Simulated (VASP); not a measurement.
```
CELL_PARAMETERS angstrom
      1.90129    -3.28331     0.00000
      1.90129     3.28331     0.00000
      0.00000     0.00000     6.31069
ATOMIC_POSITIONS crystal
  Sn 0.00000 0.00000 0.00000
  Se 0.33333 0.66667 0.25000
  Se 0.68830 0.35497 0.75000
```

The base run (VASP): PBE GGA, plane waves, VASP's PBE PAW potentials (set 64). Settings: 400 eV cut-off, 6×6×3 Γ-centred mesh, Gaussian smearing of 0.050 eV, potentials Sn_d Se.

One setting is varied; ΔE counts from the base run. The base run took about 30 core-seconds. Costs are core time on shared hosts, one run each; read them as rough ratios.

Pressures at a finite cut-off, here 400 eV, hold a Pulay part, which wasn't tested here.

```
setting           cost over the base run  electronic steps  ΔE (meV/atom)  pressure (GPa)
----------------  ----------------------  ----------------  -------------  --------------
PREC = Low                     about 1/2                12           -1.0            4.08
PREC = Normal                  about 1/2                12           -0.1            3.92
LASPH = .FALSE.     within a factor of 2                12            0.9            3.94
PREC = Single       within a factor of 2                12           -0.4            3.92
base run                       reference                12            0.0            3.93
ADDGRID = .TRUE.    within a factor of 2                12            0.0            3.92
LREAL = Auto        within a factor of 2                12           -0.2            3.92
```

Left out are runs that failed, have no time on record or changed the cell.

The compound is SnSe2 in the 1T layered structure. The cell was not relaxed at this level, it is distorted from the ideal structure.
